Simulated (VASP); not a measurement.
# AlRh (Pm-3m) in VASP: a series of runs

The runs below take AlRh through single point, with PBEsol.

All numbers are computed with VASP 6.6.1; they aren't measurements. Logs are shortened: lines on timing, memory, paths and dates and some standing lists are left out, and cuts for length are marked.

## 1. The cell of the first run

Symmetry: Pm-3m, No. 221, cubic system. The conventional cell has a = 2.971 Å, b = 2.971 Å, c = 2.971 Å, α = 90.00°, β = 90.00°, γ = 90.00°. Rh (site symmetry m-3m) has 8 Al at 2.57 Å and 6 Rh at 2.97 Å within 3.4 Å. Al (site symmetry m-3m) has 8 Rh at 2.57 Å and 6 Al at 2.97 Å within 3.4 Å.

## 2. Single point, PBEsol

File INCAR:

```
SYSTEM = AlRh
PREC = Accurate ; ENCUT = 500
EDIFF = 1E-6 ; ISMEAR = 0
SIGMA = 0.1 ; LREAL = .False.
LASPH = .True. ; NELM = 120
ALGO = Normal ; ISIF = 2
LWAVE = .False. ; LCHARG = .False.
GGA = PS ; NBANDS = 16
GGA_COMPAT = .False.
```

File KPOINTS:

```
Automatic mesh
0
Gamma
  14 14 14
  0 0 0
```

File POSCAR:

```
AlRh
1.0
    2.9714784204      0.0000000000      0.0000000000
    0.0000000000      2.9714784204      0.0000000000
    0.0000000000      0.0000000000      2.9714784204
Rh Al
1 1
Direct
    0.0000000000      0.0000000000      0.0000000000
    0.5000000000      0.5000000000      0.5000000000
```

Potentials or basis: VASP PAW PBE potentials, release 64 (Rh_pv, Al).

Launch:

```console
cat potpaw_PBE.64/Rh_pv/POTCAR potpaw_PBE.64/Al/POTCAR > POTCAR
mpirun -np 1 vasp_std > vasp.out
```

OUTCAR:

```text
SYSTEM = AlRh
   PREC = Accurate
   ENCUT = 500
   EDIFF = 1E-6
   ISMEAR = 0
   LREAL = .False.
   LASPH = .True.
   NELM = 120
   ISIF = 2
   GGA = PS

 ion  position               nearest neighbor table
   1  0.000  0.000  0.000-   2 2.57   2 2.57   2 2.57   2 2.57   2 2.57   2 2.57   2 2.57   2 2.57

   2  0.500  0.500  0.500-   1 2.57   1 2.57   1 2.57   1 2.57   1 2.57   1 2.57   1 2.57   1 2.57

  LATTYP: Found a simple cubic cell.
 ALAT       =     2.9714784204

  Lattice vectors:

 A1 = (   2.9714784204,   0.0000000000,   0.0000000000)
 A2 = (   0.0000000000,   2.9714784204,   0.0000000000)
 A3 = (   0.0000000000,   0.0000000000,   2.9714784204)

Analysis of symmetry for initial positions (statically):
=====================================================================
 Subroutine PRICEL returns:
 Original cell was already a primitive cell.

 Routine SETGRP: Setting up the symmetry group for a
 simple cubic supercell.

 Subroutine GETGRP returns: Found 48 space group operations
 (whereof 48 operations were pure point group operations)
 out of a pool of 48 trial point group operations.

The static configuration has the point symmetry O_h .

Analysis of symmetry for dynamics (positions and initial velocities):
=====================================================================
 Subroutine PRICEL returns:
 Original cell was already a primitive cell.

 Routine SETGRP: Setting up the symmetry group for a
 simple cubic supercell.

 Subroutine GETGRP returns: Found 48 space group operations
 (whereof 48 operations were pure point group operations)
 out of a pool of 48 trial point group operations.

The dynamic configuration has the point symmetry O_h .

 Subroutine INISYM returns: Found 48 space group operations
 (whereof 48 operations are pure point group operations),
 and found     1 'primitive' translations

----------------------------------------------------------------------------------------

                                     Primitive cell

  volume of cell :      26.2372

  direct lattice vectors                    reciprocal lattice vectors
     2.971478420  0.000000000  0.000000000     0.336532816  0.000000000  0.000000000
     0.000000000  2.971478420  0.000000000     0.000000000  0.336532816  0.000000000
     0.000000000  0.000000000  2.971478420     0.000000000  0.000000000  0.336532816

  length of vectors
     2.971478420  2.971478420  2.971478420     0.336532816  0.336532816  0.336532816

  position of ions in fractional coordinates (direct lattice)
     0.000000000  0.000000000  0.000000000
     0.500000000  0.500000000  0.500000000

  ion indices of the primitive-cell ions
   primitive index   ion index
                 1           1
                 2           2

----------------------------------------------------------------------------------------

 KPOINTS: Automatic mesh

Automatic generation of k-mesh.
 Grid dimensions read from file:
 generate k-points for:   14   14   14

 Generating k-lattice:

  Cartesian coordinates                     Fractional coordinates (reciprocal lattice)
     0.024038058  0.000000000  0.000000000     0.071428571  0.000000000  0.000000000
     0.000000000  0.024038058  0.000000000     0.000000000  0.071428571  0.000000000
     0.000000000  0.000000000  0.024038058     0.000000000  0.000000000  0.071428571

  Length of vectors
     0.024038058  0.024038058  0.024038058

  Shift w.r.t. Gamma in fractional coordinates (k-lattice)
     0.000000000  0.000000000  0.000000000

 Subroutine IBZKPT returns following result:
 ===========================================

 Found    120 irreducible k-points:

 Following reciprocal coordinates:
            Coordinates               Weight
  0.000000  0.000000  0.000000      1.000000
  0.071429  0.000000  0.000000      6.000000
  0.142857  0.000000  0.000000      6.000000
  0.214286  0.000000  0.000000      6.000000
  0.285714  0.000000  0.000000      6.000000
  0.357143  0.000000  0.000000      6.000000
[... 16 lines left out ...]
  0.285714  0.214286  0.000000     24.000000
  0.357143  0.214286  0.000000     24.000000
 [... further k-points ...]
   k-points           NKPTS =    120   k-points in BZ     NKDIM =    120   number of bands    NBANDS=     16
   number of dos      NEDOS =    301   number of ions     NIONS =      2
   total plane-waves  NPLWV =  13824
   dimension x,y,z NGX =    24 NGY =   24 NGZ =   24
   dimension x,y,z NGXF=    48 NGYF=   48 NGZF=   48
   ions per type =               1   1
   NGX,Y,Z   is equivalent  to a cutoff of  13.43, 13.43, 13.43 a.u.
   NGXF,Y,Z  is equivalent  to a cutoff of  26.85, 26.85, 26.85 a.u.
 SYSTEM =  AlRh
   PREC   = accura    normal or accurate (medium, high low for compatibility)
   ISTART =      0    job   : 0-new  1-cont  2-samecut
   ICHARG =      2    charge: 1-file 2-atom 10-const
   ISPIN  =      1    spin polarized calculation?
   LNONCOLLINEAR =      F non collinear calculations
   LSORBIT =      F    spin-orbit coupling
   LASPH  =      T    aspherical Exc in radial PAW
   ENCUT  =  500.0 eV  36.75 Ry    6.06 a.u.   5.42  5.42  5.42*2*pi/ulx,y,z
   NELM   =    120;   NELMIN=  2; NELMDL= -5     # of ELM steps
   EDIFF  = 0.1E-05   stopping-criterion for ELM
   LREAL  =      F    real-space projection
   EDIFFG = 0.1E-04   stopping-criterion for IOM
   NSW    =      0    number of steps for IOM
   IBRION =     -1    ionic relax: 0-MD 1-quasi-New 2-CG
   NFREE  =      0    steps in history (QN), initial steepest desc. (CG)
   ISIF   =      2    stress and relaxation
   ISYM   =      2    0-nonsym 1-usesym 2-fastsym
   POTIM  = 0.5000    time-step for ionic-motion
   TEBEG  =    0.0;   TEEND  =   0.0 temperature during run
   PSTRESS=    0.0 pullay stress
   NELECT =      18.0000    total number of electrons
   NUPDOWN=      -1.0000    fix difference up-down
   EMIN   =  10.00;   EMAX   =-10.00  energy-range for DOS
   EFERMI =   0.00;   METHOD = LEGACY
   ISMEAR =     0;   SIGMA  =   0.10  broadening in eV -4-tet -1-fermi 0-gaus
   EFERMI_NEDOS =   21; number of points for ismear=-14 and -15
   IALGO  =     38    algorithm
   IMIX   =      4    mixing-type and parameters
     AMIX     =   0.40;   BMIX     =  1.00
     AMIX_MAG =   1.60;   BMIX_MAG =  1.00
  volume/ion in A,a.u.               =      13.12        88.53
  Fermi-wavevector in a.u.,A,eV,Ry     =   1.443864  2.728508 28.364671  2.084745
  Thomas-Fermi vector in A             =   2.562224
   LORBIT       =      0    0 simple, 1 ext, 2 COOP (PROOUT), +10 PAW based schemes
   GGA     = PS    functional components
   LHFCALC =     F    Hartree Fock is set to
   AEXX    =    0.0000 exact exchange contribution
   IVDW    =     0    specifies the selected vdW correction
   LEPSILON=     F    determine dielectric tensor
   LRPA    =     F    only Hartree local field effects (RPA)
 non-spin polarized calculation
 Gauss-broadening in eV      SIGMA  =   0.10
  energy-cutoff  :      500.00
  volume of cell :       26.24
 maximum number of plane-waves:       691
 NGX is ok and might be reduce to    24
   NGX = 11   NGY = 11   NGZ = 11

 number of electron      17.9999998 magnetization

 Free energy of the ion-electron system (eV)
  ---------------------------------------------------
  ext. energy  EPLUGINS =         0.00000000
  ---------------------------------------------------
  free energy    TOTEN  =       -14.41205881 eV

  energy without entropy =      -14.41073659  energy(sigma->0) =      -14.41139770

 E-fermi :  11.6571     XC(G=0): -12.7978

 val. band max:       11.6096371965   @ k =   0.5000   0.3571   0.0714
 cond. band min:      11.7440466888   @ k =   0.5000   0.2857   0.0000
 fundamental gap:      0.1344094922
 Fermi energy:        11.6570707409

 k-point     1 :       0.0000    0.0000    0.0000
  band No.  band energies     occupation
      1     -35.0589      2.00000
      2     -35.0589      2.00000
      3     -35.0589      2.00000
      4       0.7374      2.00000
      5       6.6106      2.00000
      6       6.6106      2.00000
[... 8 lines left out ...]
     15      25.5900      0.00000
     16      30.9504      0.00000

 k-point     2 :       0.0714    0.0000    0.0000
  band No.  band energies     occupation
      1     -35.0665      2.00000
      2     -35.0583      2.00000
      3     -35.0583      2.00000
      4       0.8349      2.00000
      5       6.6415      2.00000
      6       6.6453      2.00000
[... 8 lines left out ...]
     15      25.9055      0.00000
     16      30.3646      0.00000

 k-point     3 :       0.1429    0.0000    0.0000
  band No.  band energies     occupation
      1     -35.0879      2.00000
      2     -35.0565      2.00000
      3     -35.0565      2.00000
      4       1.1235      2.00000
      5       6.7260      2.00000
      6       6.7299      2.00000
[... 8 lines left out ...]
     15      26.9026      0.00000
     16      29.1629      0.00000

 k-point     4 :       0.2143    0.0000    0.0000
  band No.  band energies     occupation
      1     -35.1187      2.00000
      2     -35.0539      2.00000
      3     -35.0539      2.00000
      4       1.5911      2.00000
      5       6.7783      2.00000
      6       6.8625      2.00000
[... 8 lines left out ...]
     15      27.7886      0.00000
     16      27.7886      0.00000

 k-point     5 :       0.2857    0.0000    0.0000
  band No.  band energies     occupation
      1     -35.1527      2.00000
      2     -35.0511      2.00000
      3     -35.0511      2.00000
      4       2.2179      2.00000
      5       6.6753      2.00000
      6       7.0175      2.00000
[... 8 lines left out ...]
     15      26.3996      0.00000
     16      26.3996      0.00000

 k-point     6 :       0.3571    0.0000    0.0000
  band No.  band energies     occupation
      1     -35.1832      2.00000
      2     -35.0485      2.00000
      3     -35.0485      2.00000
      4       2.9760      2.00000
      5       6.2927      2.00000
      6       7.1651      2.00000
[... 8 lines left out ...]
     15      25.0652      0.00000
     16      25.0652      0.00000

 k-point     7 :       0.4286    0.0000    0.0000
  band No.  band energies     occupation
      1     -35.2042      2.00000
      2     -35.0468      2.00000
      3     -35.0468      2.00000
      4       3.8218      2.00000
      5       5.6282      2.00000
      6       7.2722      2.00000
[... 8 lines left out ...]
     15      23.8546      0.00000
     16      24.0783      0.00000

 k-point     8 :       0.5000    0.0000    0.0000
  band No.  band energies     occupation
      1     -35.2117      2.00000
      2     -35.0461      2.00000
      3     -35.0461      2.00000
      4       4.5282      2.00000
      5       4.9688      2.00000
      6       7.3115      2.00000
[... 8 lines left out ...]
     15      23.1522      0.00000
     16      24.1741      0.00000

 k-point     9 :       0.0714    0.0714    0.0000
  band No.  band energies     occupation
      1     -35.0662      2.00000
      2     -35.0656      2.00000
      3     -35.0576      2.00000
      4       0.9318      2.00000
      5       6.6729      2.00000
      6       6.6810      2.00000
[... 8 lines left out ...]
     15      26.1918      0.00000
     16      29.7747      0.00000
[... 172 lines left out ...]
 k-point    19 :       0.3571    0.1429    0.0000
  band No.  band energies     occupation
      1     -35.1800      2.00000
      2     -35.0767      2.00000
      3     -35.0461      2.00000
      4       3.2725      2.00000
      5       6.3482      2.00000
      6       7.3399      2.00000
[... 8 lines left out ...]
     15      25.0229      0.00000
     16      25.6489      0.00000

 k-point    20 :       0.4286    0.1429    0.0000
  band No.  band energies     occupation
      1     -35.2009      2.00000
      2     -35.0748      2.00000
      3     -35.0443      2.00000
      4       4.0755      2.00000
      5       5.6955      2.00000
      6       7.4618      2.00000
[... 8 lines left out ...]
     15      23.8236      0.00000
     16      26.0807      0.00000

 k-point    21 :       0.5000    0.1429    0.0000
  band No.  band energies     occupation
      1     -35.2083      2.00000
      2     -35.0741      2.00000
      3     -35.0437      2.00000
      4       4.8778      2.00000
      5       4.9368      2.00000
      6       7.5103      2.00000
[... 8 lines left out ...]
     15      22.8511      0.00000
     16      26.2543      0.00000

 k-point    22 :       0.2143    0.2143    0.0000
  band No.  band energies     occupation
      1     -35.1144      2.00000
      2     -35.1114      2.00000
      3     -35.0489      2.00000
      4       2.3769      2.00000
      5       6.8882      2.00000
      6       7.2367      2.00000
[... 8 lines left out ...]
     15      25.3666      0.00000
     16      27.0881      0.00000

 k-point    23 :       0.2857    0.2143    0.0000
  band No.  band energies     occupation
      1     -35.1465      2.00000
      2     -35.1095      2.00000
      3     -35.0461      2.00000
      4       2.9382      2.00000
      5       6.7465      2.00000
      6       7.4256      2.00000
[... 8 lines left out ...]
     15      26.0877      0.00000
     16      26.3183      0.00000

 k-point    24 :       0.3571    0.2143    0.0000
  band No.  band energies     occupation
      1     -35.1765      2.00000
      2     -35.1066      2.00000
      3     -35.0435      2.00000
      4       3.5955      2.00000
      5       6.3706      2.00000
      6       7.5808      2.00000
[... 8 lines left out ...]
     15      25.0493      0.00000
     16      27.0150      0.00000

 [... further k-points ...]

------------------------ aborting loop because EDIFF is reached ----------------------------------------

  FORCE on cell =-STRESS in cart. coord.  units (eV):
  Direction    XX          YY          ZZ          XY          YZ          ZX
  --------------------------------------------------------------------------------------
  -------------------------------------------------------------------------------------
  Total        0.0281127      0.0281127      0.0281127     -0.0000000      0.0000000     -0.0000000
  in kB        1.7167066      1.7167066      1.7167066     -0.0000000      0.0000000     -0.0000000
  external PRESSURE =       1.7167066 kB  Pullay stress =       0.0000000 kB

 VOLUME and BASIS-vectors are now :
 -----------------------------------------------------------------------------
  energy-cutoff  :      500.00
  volume of cell :       26.24
      direct lattice vectors                 reciprocal lattice vectors
     2.971478420  0.000000000  0.000000000     0.336532816  0.000000000  0.000000000
     0.000000000  2.971478420  0.000000000     0.000000000  0.336532816  0.000000000
     0.000000000  0.000000000  2.971478420     0.000000000  0.000000000  0.336532816

 POSITION                                       TOTAL-FORCE (eV/Angst)
 -----------------------------------------------------------------------------------
      0.00000      0.00000      0.00000         0.000000      0.000000      0.000000
      1.48574      1.48574      1.48574         0.000000      0.000000      0.000000
 -----------------------------------------------------------------------------------
    total drift:                                0.000000      0.000000      0.000000

  FREE ENERGIE OF THE ION-ELECTRON SYSTEM (eV)
  ---------------------------------------------------
  free  energy   TOTEN  =       -14.4120588071 eV

  energy  without entropy=      -14.4107365907  energy(sigma->0) =      -14.41139770
```

Wall time 28 s (1 thread of Intel Xeon 8481C, shared host); peak memory 0.17 GiB.

Results:

| Item | Value |
| --- | --- |
| Free energy | -14.4121 eV |
| Pressure | 0.2 GPa |
| Band gap on the k mesh | zero (bands 9 and 10 overlap by 2.55 eV) |

Levels at points of the mesh, in eV from the Fermi level:
```
           k point  band 6  band 7  band 8  band 9  band 10  band 11  band 12  band 13
(0.00, 0.00, 0.00)   -5.05   -1.73   -1.73   -1.73     5.05     5.05     5.05     9.60
(0.50, 0.00, 0.00)   -4.35   -3.25   -3.25   -1.52     0.28     6.63     9.96     9.96
(0.50, 0.50, 0.00)   -2.89   -2.89   -2.58   -2.58    -0.55     3.46     4.46     9.89
(0.50, 0.50, 0.50)   -5.96   -0.48   -0.48    1.80     2.81     2.81     2.81     6.78
```

Caveat: the PAW data sets were made with another functional, which shifts forces and pressure a little.

[end of part 1 of 2]

The gap in the log of VASP goes by the Fermi energy; the results here count the filled bands.